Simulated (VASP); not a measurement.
Data:

```xyz
3
Lattice="2.0553 -3.5599 0.0000 2.0553 3.5599 0.0000 0.0000 0.0000 5.3244" Properties=species:S:1:pos:R:3 pbc="T T T"
Te     2.0553     1.1866     1.3524
Te     2.0553    -1.1866     3.9720
Pt     0.0000     0.0000     0.0000
```

Computed with PBE GGA, VASP's PBE PAW potentials (set 64) (plane waves; VASP). Run with 400 eV cut-off, 1×1×1 Γ-centred mesh, first-order Methfessel-Paxton smearing of 0.10 eV, potentials Te Pt.

### Question
Give the stress tensor in GPa (positive for a compressed cell).

### Answer

```
32.66   0.00   0.00
 0.00  32.66   0.00
 0.00   0.00  14.93
```
The pressure is its mean diagonal, 26.75 GPa.

The compound is PtTe2 in the 1T layered structure. The cell was not relaxed at this level. The k-mesh is coarse (spacing up to 1.76 per Å, 2π included), so the numbers may not be converged in it. The run is one of a series of settings (KPOINTS 1×1×1 Γ-centred mesh against the base run), some of them coarse on purpose.
